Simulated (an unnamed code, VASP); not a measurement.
# Cross-check of SnTeSe between VASP and the unnamed code

Aim: how closely do two programs agree when they are given the same cell, functional and k mesh? The cell is taken from a series of runs on this material, whose earlier steps may have relaxed, scaled, displaced or heated it; both programs get it as it stands.

Calculated with the unnamed code; plane waves, with VASP 6.6.1 beside it; PBE.

**1. The starting structure**

The cell holds 3 atoms: 1 Sn, 1 Se and 1 Te. Its edges and angles: a = 3.913 Å, b = 3.973 Å, c = 30.000 Å, α = 90.0°, β = 90.0°, γ = 119.5°. Vacuum lies along c.

Structure file:

```
Sn Se Te
1.0
     3.91276    0.00000    0.00000
    -1.95638    3.45770    0.00000
     0.00000    0.00000   30.00000
Sn Se Te
1 1 1
Direct
  0.99882 0.99764 0.33545
  0.33214 0.66427 0.38780
  0.66904 0.33809 0.27342
```

**2. VASP: zone-centre phonons, PBE**

Second derivatives magnify differences that forces hide, and they need a tight electronic threshold.

Lines of VASP's logs that name or quote its potential files are left out.

File INCAR:

```
SYSTEM = SnTeSe
PREC = Accurate
ENCUT = 500
EDIFF = 1E-08
NELM = 120
ISMEAR = 1
SIGMA = 0.2
LREAL = .FALSE.
ALGO = Normal
GGA = PE
NBANDS = 19
LORBIT = 11
LWAVE = .FALSE.
LCHARG = .FALSE.
ISIF = 2
IBRION = 8
LASPH = .TRUE.
GGA_COMPAT = .FALSE.
NELMDL = -8
KPAR = 2
```

File POSCAR:

```
SnTeSe
1.0
    3.9127600331      0.0000000000      0.0000000000
   -1.9563800165      3.4577036608      0.0000000000
    0.0000000000      0.0000000000     30.0000000000
Sn Se Te
1 1 1
Direct
    0.9988204946      0.9976409892      0.3354476588
    0.3321353020      0.6642706039      0.3877995988
    0.6690442034      0.3380884068      0.2734194089
```

File KPOINTS:

```
Automatic mesh
0
Gamma
12 12 1
0 0 0
```

PAW data sets: Sn_d, Se and Te (PBE family, release 64).

Run with:

```bash
$ mpirun -np 2 vasp_std
```

Numbers of over 12 decimals in the logs are rounded to 6 here.

The log of the run:

```text
[banner, memory and clock lines left out]
running    2 mpi-ranks, on    1 nodes
 distrk:  each k-point on    1 cores,    2 groups
 distr:  one band on    1 cores,    1 groups

 POSCAR found type information on POSCAR SnSeTe
 POSCAR found :  3 types and       3 ions
 LDA part: xc-table for (Slater+PW92), standard interpolation
 POSCAR, INCAR and KPOINTS ok, starting setup
 FFT: planning ... GRIDC
 FFT: planning ... GRID_SOFT
 FFT: planning ... GRID
 WAVECAR not read
 entering main loop
       N       E                     dE             d eps       ncg     rms          rms(c)
DAV:   1     0.166438132774E+03    0.16644E+03   -0.99890E+03  1962   0.972E+02
DAV:   2     0.708484660278E+01   -0.15935E+03   -0.15599E+03  2184   0.209E+02
DAV:   3    -0.106719837112E+02   -0.17757E+02   -0.17696E+02  2157   0.818E+01
DAV:   4    -0.111740817294E+02   -0.50210E+00   -0.50120E+00  2283   0.164E+01
DAV:   5    -0.111873136803E+02   -0.13232E-01   -0.13231E-01  2436   0.242E+00
DAV:   6    -0.111874497316E+02   -0.13605E-03   -0.13605E-03  2358   0.227E-01
DAV:   7    -0.111874556085E+02   -0.58769E-05   -0.58764E-05  2486   0.422E-02
DAV:   8    -0.111874556977E+02   -0.89184E-07   -0.89239E-07  2374   0.520E-03    0.588E+00
DAV:   9    -0.110177935462E+02    0.16966E+00   -0.54740E-01  2176   0.607E+00    0.355E+00
DAV:  10    -0.110124465428E+02    0.53470E-02   -0.28628E-01  1890   0.325E+00    0.805E-01
DAV:  11    -0.110057542042E+02    0.66923E-02   -0.66335E-02  2023   0.143E+00    0.296E-01
DAV:  12    -0.110049319972E+02    0.82221E-03   -0.45752E-03  2000   0.550E-01    0.209E-01
DAV:  13    -0.110048888751E+02    0.43122E-04   -0.14522E-03  2053   0.187E-01    0.833E-02
DAV:  14    -0.110048645086E+02    0.24366E-04   -0.50254E-04  2083   0.109E-01    0.316E-02
[...]
DAV:  24    -0.110051096048E+02   -0.28328E-05   -0.86015E-08  1702   0.940E-04    0.233E-04
DAV:  25    -0.110051104308E+02   -0.82599E-06   -0.59105E-09  1782   0.312E-04    0.219E-04
DAV:  26    -0.110051111253E+02   -0.69454E-06   -0.63152E-09  1487   0.242E-04    0.106E-04
DAV:  27    -0.110051114506E+02   -0.32528E-06   -0.16403E-09  1779   0.207E-04    0.633E-05
DAV:  28    -0.110051115582E+02   -0.10763E-06    0.45805E-10  1707   0.877E-05    0.246E-05
DAV:  29    -0.110051115983E+02   -0.40053E-07    0.10711E-09  1769   0.463E-05    0.153E-05
DAV:  30    -0.110051116149E+02   -0.16653E-07    0.11707E-09  1655   0.299E-05    0.884E-06
DAV:  31    -0.110051116193E+02   -0.43833E-08    0.12351E-09  1500   0.172E-05
   1 F= -.11005112E+02 E0= -.11004843E+02  d E =-.804622E-03
 Linear response reoptimize wavefunctions to high precision
DAV:   1    -0.110051116217E+02   -0.23874E-08    0.12355E-09  1720   0.109E-05
DAV:   2    -0.110051116217E+02   -0.14552E-10    0.12357E-09  1215   0.460E-06
DAV:   3    -0.110051116217E+02   -0.16371E-10    0.12456E-09  1177   0.278E-06
 Linear response DOF=           9
 Linear response progress:
  Degree of freedom:   1/  9
       N       E                     dE             d eps       ncg     rms          rms(c)
RMM:   1    -0.209426273431E+00   -0.20943E+00    0.65579E-01  3327   0.127E+01
RMM:   2    -0.214868185997E+00   -0.54419E-02   -0.14276E-02  5094   0.879E-01    0.750E-02
RMM:   3    -0.214795583390E+00    0.72603E-04   -0.12242E-03  5579   0.240E-01    0.392E-02
RMM:   4    -0.214585562185E+00    0.21002E-03   -0.11675E-04  5745   0.758E-02    0.193E-02
RMM:   5    -0.214470040609E+00    0.11552E-03   -0.19958E-05  5520   0.315E-02    0.477E-03
RMM:   6    -0.214469743365E+00    0.29724E-06   -0.28541E-06  6240   0.120E-02    0.258E-03
RMM:   7    -0.214477632636E+00   -0.78893E-05   -0.44459E-07  5997   0.474E-03    0.243E-04
RMM:   8    -0.214477391357E+00    0.24128E-06   -0.42382E-08  6333   0.197E-03    0.239E-04
RMM:   9    -0.214478701776E+00   -0.13104E-05    0.34528E-08  6101   0.879E-04    0.269E-05
RMM:  10    -0.214478891589E+00   -0.18981E-06    0.31097E-08  6415   0.406E-04    0.216E-05
RMM:  11    -0.214478814625E+00    0.76965E-07    0.53848E-09  6316   0.205E-04    0.118E-05
RMM:  12    -0.214478789320E+00    0.25304E-07    0.27034E-08  6402   0.105E-04    0.463E-06
[...]
RMM:  13    -0.238505295719E+00    0.10119E-05   -0.69479E-09  3382   0.286E-04    0.308E-05
RMM:  14    -0.238505358459E+00   -0.62740E-07   -0.12336E-08  3672   0.115E-04    0.191E-05
RMM:  15    -0.238505493926E+00   -0.13547E-06    0.13872E-08  3513   0.653E-05    0.905E-06
RMM:  16    -0.238505458212E+00    0.35714E-07   -0.16168E-09  3558   0.376E-05    0.697E-06
RMM:  17    -0.238505512996E+00   -0.54784E-07    0.88994E-09  3355   0.327E-05    0.322E-06
RMM:  18    -0.238505521698E+00   -0.87026E-08    0.31203E-09  3554   0.143E-05    0.322E-06
 first order change of Fermi-energy   0.11621E+01
 force on displaced ion       1 direction 3 :   0.000   0.238 -10.701
 Linear response progress:
  Degree of freedom:   4/  9
       N       E                     dE             d eps       ncg     rms          rms(c)
RMM:   1    -0.800357593508E-01   -0.80036E-01    0.80433E-02  6420   0.138E+00
RMM:   2    -0.791845158090E-01    0.85124E-03   -0.28385E-03  4763   0.279E-01    0.825E-02
RMM:   3    -0.793791809311E-01   -0.19467E-03   -0.18934E-04  5370   0.795E-02    0.436E-02
[...]
first order change of Fermi-energy  -0.47897E-01
 force on displaced ion       2 direction 2 :  -0.000  -2.374   0.169
 Linear response progress:
  Degree of freedom:   6/  9
       N       E                     dE             d eps       ncg     rms          rms(c)
RMM:   1    -0.112789478084E+00   -0.11279E+00    0.83264E-02  3680   0.144E+00
RMM:   2    -0.111204942397E+00    0.15845E-02   -0.26218E-03  2976   0.248E-01    0.827E-02
RMM:   3    -0.110975821493E+00    0.22912E-03   -0.25062E-04  3172   0.831E-02    0.436E-02
RMM:   4    -0.110931119201E+00    0.44702E-04   -0.61153E-05  2940   0.402E-02    0.266E-02
RMM:   5    -0.110906904461E+00    0.24215E-04   -0.32815E-05  3178   0.315E-02    0.884E-03
RMM:   6    -0.110901920470E+00    0.49840E-05   -0.25130E-06  3304   0.100E-02    0.362E-03
RMM:   7    -0.110901288983E+00    0.63149E-06   -0.49705E-07  3264   0.365E-03    0.868E-04
RMM:   8    -0.110903679265E+00   -0.23903E-05   -0.66042E-08  3089   0.156E-03    0.356E-04
RMM:   9    -0.110905590339E+00   -0.19111E-05   -0.46433E-08  3265   0.817E-04    0.186E-04
RMM:  10    -0.110906816105E+00   -0.12258E-05   -0.30656E-08  3285   0.530E-04    0.975E-05
RMM:  11    -0.110908650612E+00   -0.18345E-05   -0.67292E-08  3170   0.513E-04    0.697E-05
RMM:  12    -0.110909231095E+00   -0.58048E-06    0.74237E-08  3272   0.267E-04    0.300E-05
RMM:  13    -0.110909331211E+00   -0.10012E-06   -0.43069E-08  3502   0.136E-04    0.239E-05
RMM:  14    -0.110909307689E+00    0.23522E-07   -0.66536E-08  3445   0.890E-05    0.118E-05
RMM:  15    -0.110909328681E+00   -0.20992E-07   -0.97520E-08  3423   0.484E-05    0.655E-06
RMM:  16    -0.110909337279E+00   -0.85988E-08   -0.11868E-09  3261   0.456E-05    0.374E-06
 first order change of Fermi-energy  -0.32566E+00
 force on displaced ion       2 direction 3 :   0.000   0.168  -7.650
 Linear response progress:
  Degree of freedom:   7/  9
       N       E                     dE             d eps       ncg     rms          rms(c)
RMM:   1    -0.430781032314E-01   -0.43078E-01    0.28377E-02  6318   0.876E-01
RMM:   2    -0.427616431652E-01    0.31646E-03   -0.19751E-03  4990   0.234E-01    0.562E-02
RMM:   3    -0.428778990998E-01   -0.11626E-03   -0.13590E-04  5471   0.685E-02    0.386E-02
RMM:   4    -0.429873012133E-01   -0.10940E-03   -0.16581E-05  5611   0.264E-02    0.132E-02
RMM:   5    -0.430421353392E-01   -0.54834E-04   -0.21374E-06  5663   0.103E-02    0.261E-03
RMM:   6    -0.430423175502E-01   -0.18221E-06   -0.31646E-07  5624   0.369E-03    0.415E-04
RMM:   7    -0.430432393419E-01   -0.92179E-06   -0.13226E-08  5852   0.102E-03    0.221E-04
RMM:   8    -0.430437898851E-01   -0.55054E-06   -0.11948E-08  5736   0.340E-04    0.473E-05
RMM:   9    -0.430438683402E-01   -0.78455E-07   -0.10085E-08  6267   0.114E-04    0.244E-05
RMM:  10    -0.430438483177E-01    0.20022E-07    0.12778E-08  5884   0.379E-05    0.107E-05
RMM:  11    -0.430438411060E-01    0.72117E-08   -0.25274E-09  5567   0.184E-05    0.264E-06
 first order change of Fermi-energy  -0.23652E-04
 force on displaced ion       3 direction 1 :  -1.682   0.001  -0.001
 Linear response progress:
  Degree of freedom:   8/  9
       N       E                     dE             d eps       ncg     rms          rms(c)
RMM:   1    -0.435030763253E-01   -0.43503E-01    0.30271E-02  3663   0.887E-01
RMM:   2    -0.432067181002E-01    0.29636E-03   -0.20083E-03  2894   0.236E-01    0.579E-02
RMM:   3    -0.433204817603E-01   -0.11376E-03   -0.13733E-04  3177   0.692E-02    0.400E-02
RMM:   4    -0.434326923741E-01   -0.11221E-03   -0.17603E-05  3238   0.272E-02    0.132E-02
RMM:   5    -0.434847536400E-01   -0.52061E-04   -0.20841E-06  3306   0.101E-02    0.292E-03
RMM:   6    -0.434864103693E-01   -0.16567E-05   -0.21487E-07  3287   0.341E-03    0.737E-04
RMM:   7    -0.434870151657E-01   -0.60480E-06   -0.43940E-08  3355   0.109E-03    0.310E-04
RMM:   8    -0.434874466011E-01   -0.43144E-06   -0.21687E-09  3150   0.389E-04    0.101E-04
RMM:   9    -0.434878939305E-01   -0.44733E-06    0.24209E-08  3425   0.193E-04    0.216E-05
RMM:  10    -0.434878616572E-01    0.32273E-07    0.66624E-08  3447   0.627E-05    0.880E-06
RMM:  11    -0.434878858167E-01   -0.24159E-07   -0.44533E-08  3446   0.272E-05    0.504E-06
RMM:  12    -0.434879028155E-01   -0.16999E-07    0.55943E-09  3590   0.102E-05    0.254E-06
RMM:  13    -0.434879098332E-01   -0.70177E-08    0.63321E-09  3207   0.520E-06    0.110E-06
 first order change of Fermi-energy   0.67405E-01
 force on displaced ion       3 direction 2 :  -0.000  -1.967   0.034
 Linear response progress:
  Degree of freedom:   9/  9
       N       E                     dE             d eps       ncg     rms          rms(c)
RMM:   1    -0.764832441264E-01   -0.76483E-01    0.46205E-02  3698   0.101E+00
RMM:   2    -0.758408846024E-01    0.64236E-03   -0.21928E-03  3110   0.225E-01    0.911E-02
RMM:   3    -0.757145240341E-01    0.12636E-03   -0.19162E-04  3036   0.745E-02    0.610E-02
RMM:   4    -0.757924472155E-01   -0.77923E-04   -0.50186E-05  2966   0.359E-02    0.321E-02
RMM:   5    -0.757732957009E-01    0.19152E-04   -0.11292E-05  3174   0.194E-02    0.114E-02
RMM:   6    -0.757716143220E-01    0.16814E-05   -0.10120E-06  3054   0.666E-03    0.730E-03
RMM:   7    -0.757694196608E-01    0.21947E-05   -0.40089E-07  3190   0.393E-03    0.149E-03
RMM:   8    -0.757706617183E-01   -0.12421E-05   -0.37707E-08  3378   0.114E-03    0.438E-04
RMM:   9    -0.757729299424E-01   -0.22682E-05   -0.55222E-08  3153   0.731E-04    0.236E-04
RMM:  10    -0.757736590922E-01   -0.72915E-06   -0.56687E-08  3409   0.293E-04    0.122E-04
RMM:  11    -0.757748042672E-01   -0.11452E-05   -0.95746E-08  3055   0.433E-04    0.895E-05
RMM:  12    -0.757748604119E-01   -0.56145E-07   -0.11833E-07  3493   0.145E-04    0.353E-05
RMM:  13    -0.757752560490E-01   -0.39564E-06    0.61217E-08  3112   0.172E-04    0.222E-05
RMM:  14    -0.757752433957E-01    0.12653E-07    0.15693E-07  3257   0.716E-05    0.175E-05
RMM:  15    -0.757752392921E-01    0.41036E-08   -0.11288E-07  3374   0.683E-05    0.127E-05
RMM:  16    -0.757752518278E-01   -0.12536E-07    0.65967E-08  3359   0.306E-05    0.662E-06
RMM:  17    -0.757752668384E-01   -0.15011E-07   -0.34710E-08  3258   0.268E-05    0.253E-06
RMM:  18    -0.757752747578E-01   -0.79194E-08    0.29465E-08  3123   0.120E-05    0.137E-06
 first order change of Fermi-energy  -0.83780E+00
 force on displaced ion       3 direction 3 :   0.000   0.035  -5.105
 Linear response finished
```

OUTCAR, selected parts (step 2):

```text
ion  position               nearest neighbor table
   1  0.999  0.998  0.335-   2 2.76   2 2.76   2 2.79   3 2.94   3 2.95   3 2.95
   2  0.332  0.664  0.388-   1 2.76   1 2.76   1 2.79
   3  0.669  0.338  0.273-   1 2.94   1 2.95   1 2.95

  LATTYP: Found a base centered orthorhombic cell.
 ALAT       =     3.9127600331
 B/A-ratio  =     1.7673987832
 C/A-ratio  =     7.6672220495

 Subroutine GETGRP returns: Found  2 space group operations
 (whereof  2 operations were pure point group operations)

The static configuration has the point symmetry C_1h.

 Found     43 irreducible k-points:

   k-points           NKPTS =     43   k-points in BZ     NKDIM =     43   number of bands    NBANDS=     19

   dimension x,y,z NGX =    30 NGY =   30 NGZ =  224
   dimension x,y,z NGXF=    60 NGYF=   60 NGZF=  448

   ENCUT  =  500.0 eV  36.75 Ry    6.06 a.u.   7.13  7.24 54.70*2*pi/ulx,y,z

   NELECT =      26.0000    total number of electrons

 k-points in reciprocal lattice and weights: Automatic mesh
   0.00000000  0.00000000  0.00000000       0.007
   0.08333333  0.00000000  0.00000000       0.028
   0.16666667  0.00000000  0.00000000       0.028
   0.25000000  0.00000000  0.00000000       0.028
   0.33333333 -0.00000000  0.00000000       0.028
   0.41666667  0.00000000  0.00000000       0.028
   0.50000000  0.00000000  0.00000000       0.014
   0.00000000  0.08333333  0.00000000       0.014
   0.08333333  0.08333333  0.00000000       0.028
[...]
0.16666667  0.41666667  0.00000000       0.014
   0.00000000  0.50000000  0.00000000       0.007

 average (electrostatic) potential at core
       1-110.1903       2 -61.0423       3 -96.9265

  Total        0.6687617      0.3701182      0.0320582      0.0000000     -0.0011912     -0.0000000
  in kB        2.6399136      1.4610287      0.1265485      0.0000000     -0.0047024     -0.0000000
  external PRESSURE =       1.4091636 kB  Pullay stress =       0.0000000 kB

  energy-cutoff  :      500.00
  volume of cell :      405.87
      direct lattice vectors                 reciprocal lattice vectors
     3.912760033  0.000000000  0.000000000     0.255574068  0.144604642  0.000000000
    -1.956380017  3.457703661  0.000000000     0.000000000  0.289209284  0.000000000
     0.000000000  0.000000000 30.000000000     0.000000000  0.000000000  0.033333333

 POSITION                                       TOTAL-FORCE (eV/Angst)
 -----------------------------------------------------------------------------------
      1.95638      3.44955     10.06343         0.000000      0.000390     -0.008297
      0.00000      2.29685     11.63399        -0.000000     -0.000543      0.017335
      1.95638      1.16901      8.20258         0.000000      0.000153     -0.009039
 -----------------------------------------------------------------------------------
    total drift:                               -0.000000     -0.000141     -0.001629

 Eigenvectors and eigenvalues of the dynamical matrix
 ----------------------------------------------------

   1 f  =    6.333867 THz    39.796861 2PiTHz  211.275066 cm-1    26.194758 meV
             X         Y         Z           dx          dy          dz
      1.956380  3.449547 10.063430     0.000000    0.023375   -0.704035
      0.000000  2.296851 11.633988    -0.000000   -0.026064    0.697144
      1.956380  1.169010  8.202582    -0.000000   -0.001739    0.130755

   2 f  =    3.925129 THz    24.662314 2PiTHz  130.928217 cm-1    16.233023 meV
             X         Y         Z           dx          dy          dz
      1.956380  3.449547 10.063430    -0.000000   -0.021442    0.372006
      0.000000  2.296851 11.633988     0.000000    0.010006    0.520829
      1.956380  1.169010  8.202582     0.000000    0.012002   -0.767884

   3 f  =    3.684992 THz    23.153485 2PiTHz  122.918091 cm-1    15.239894 meV
             X         Y         Z           dx          dy          dz
      1.956380  3.449547 10.063430    -0.709713   -0.000000   -0.000000
      0.000000  2.296851 11.633988     0.691312    0.000000    0.000000
      1.956380  1.169010  8.202582     0.135628    0.000000    0.000000

   4 f  =    3.510050 THz    22.054295 2PiTHz  117.082665 cm-1    14.516394 meV
             X         Y         Z           dx          dy          dz
      1.956380  3.449547 10.063430     0.000000   -0.722989   -0.032953
      0.000000  2.296851 11.633988    -0.000000    0.667497    0.011905
      1.956380  1.169010  8.202582    -0.000000    0.173047    0.023702

   5 f  =    2.425292 THz    15.238559 2PiTHz   80.899033 cm-1    10.030197 meV
             X         Y         Z           dx          dy          dz
      1.956380  3.449547 10.063430    -0.000000   -0.333165    0.000070
      0.000000  2.296851 11.633988    -0.000000   -0.557983   -0.009173
      1.956380  1.169010  8.202582     0.000000    0.759942    0.007723

   6 f  =    2.251023 THz    14.143595 2PiTHz   75.086046 cm-1     9.309479 meV
             X         Y         Z           dx          dy          dz
      1.956380  3.449547 10.063430    -0.367602    0.000000   -0.000000
      0.000000  2.296851 11.633988    -0.527631    0.000000    0.000000
      1.956380  1.169010  8.202582     0.765816   -0.000000   -0.000000

   7 f/i=    0.002788 THz     0.017517 2PiTHz    0.092997 cm-1     0.011530 meV
             X         Y         Z           dx          dy          dz
      1.956380  3.449547 10.063430     0.000000    0.542306   -0.265715
      0.000000  2.296851 11.633988     0.000000    0.442103   -0.216763
      1.956380  1.169010  8.202582     0.000000    0.562580   -0.276339

   8 f/i=    0.003483 THz     0.021884 2PiTHz    0.116177 cm-1     0.014404 meV
             X         Y         Z           dx          dy          dz
      1.956380  3.449547 10.063430    -0.000000   -0.266807   -0.542454
      0.000000  2.296851 11.633988    -0.000000   -0.216490   -0.442172
      1.956380  1.169010  8.202582    -0.000000   -0.275499   -0.562382

   9 f/i=    0.012935 THz     0.081276 2PiTHz    0.431480 cm-1     0.053497 meV
             X         Y         Z           dx          dy          dz
      1.956380  3.449547 10.063430     0.600979   -0.000000   -0.000000
      0.000000  2.296851 11.633988     0.493652   -0.000000   -0.000000
      1.956380  1.169010  8.202582     0.628595   -0.000000   -0.000000

 ELASTIC MODULI CONTR FROM IONIC RELAXATION (kBar)
 Direction    XX          YY          ZZ          XY          YZ          ZX
 --------------------------------------------------------------------------------
 XX         -47.8089    -27.4939    -75.8922     -0.0000     13.2949      0.0000
 YY         -27.4939    -48.1570    -76.1933     -0.0000     -9.7531     -0.0000
 ZZ         -75.8922    -76.1933   -166.0242     -0.0000      1.9239      0.0000
 XY          -0.0000     -0.0000     -0.0000     -1.9165     -0.0000      7.5856
 YZ          13.2949     -9.7531      1.9239     -0.0000    -27.8430     -0.0000
 ZX           0.0000     -0.0000      0.0000      7.5856     -0.0000    -67.4233
 --------------------------------------------------------------------------------
```

(Part 1 of 2 ends here.)

[Lines on the potential files, build, host, timing and source positions are cut from VASP's logs without a mark.]

[Logs are printed without paths, hosts, clocks, repeated set-up lines and the standing remarks that a program may print on its own settings, such as how far it seeks lower states.]

[Hosts, paths, dates, database ids (printed as entryN), source tags and the programs' standing remarks are cut or masked in the printed files.]

[VASP runs that did not converge can be left out without a line of their own.]
